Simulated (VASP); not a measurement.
Method: PBE GGA, VASP's PBE PAW potentials (set 64) (plane waves; VASP).

A VASP calculation is set up with these files.

### INCAR
```
SYSTEM = SnTe
PREC = Accurate; ENCUT = 400; LREAL = .FALSE.
LASPH = .TRUE.; NELECT = 19.9
EDIFF = 1E-6; NELM = 100; ALGO = Normal
LMAXMIX = 4
ISMEAR = 0; SIGMA = 0.05
GGA = PE
ISIF = 2
LWAVE = .FALSE.; LCHARG = .FALSE.
```

KPOINTS:
```
Automatic mesh
0
Gamma
7 7 7
0 0 0
```

File POSCAR:
```
SnTe
1
    0.0000000000     3.1600000000     3.1600000000
    3.1600000000     0.0000000000     3.1600000000
    3.1600000000     3.1600000000     0.0000000000
Sn Te
1 1
Direct
  0.0000000000   0.0000000000   0.0000000000
  0.5000000000   0.5000000000   0.5000000000
```

POTCAR, in this order: Sn_d Te (PBE.64 set). Program: vasp_std.

The cell is charged, with a uniform compensating background. Unless said otherwise, spin-orbit coupling is left out, though it shifts the bands of the heavy elements here.

**Question.** Estimate the energy per atom (σ→0), pressure, band gap (on the k-mesh).

**Answer.** 
The energy per atom (σ→0) is -4.103 eV/atom. The band gap (on the k-mesh) comes out as none (metal, semimetal or under 0.01 eV) and the pressure is -15.7 kbar. With 19.9 electrons instead of 20, the Fermi level lies in the valence band, so the missing gap says nothing about neutral SnTe. The energy and pressure of a charged cell depend on the arbitrary zero of the average potential, so they can't be compared with the neutral cell's or read as a real tension.

### OSZICAR
```
...
DAV:   7    -0.820620798281E+01   -0.16341E-02   -0.54752E-02   694   0.141E+00    0.713E-01
DAV:   8    -0.820641730808E+01   -0.20933E-03   -0.89755E-03   656   0.896E-01    0.168E-01
DAV:   9    -0.820652235244E+01   -0.10504E-03   -0.11149E-03   738   0.366E-01    0.394E-02
DAV:  10    -0.820649150641E+01    0.30846E-04   -0.22156E-04   708   0.149E-01    0.189E-02
DAV:  11    -0.820649904197E+01   -0.75356E-05   -0.56402E-05   626   0.585E-02    0.261E-02
DAV:  12    -0.820649647697E+01    0.25650E-05   -0.11362E-05   692   0.255E-02    0.576E-03
DAV:  13    -0.820649611514E+01    0.36183E-06   -0.10681E-06   328   0.100E-02
   1 F= -.82064961E+01 E0= -.82055532E+01  d E =-.188574E-02
```

The compound is SnTe in the rock salt structure, which distorts at low temperature. The cell was not relaxed at this level. The run is one of a series of settings (NELECT = 19.9 against the base run), some of them coarse on purpose.
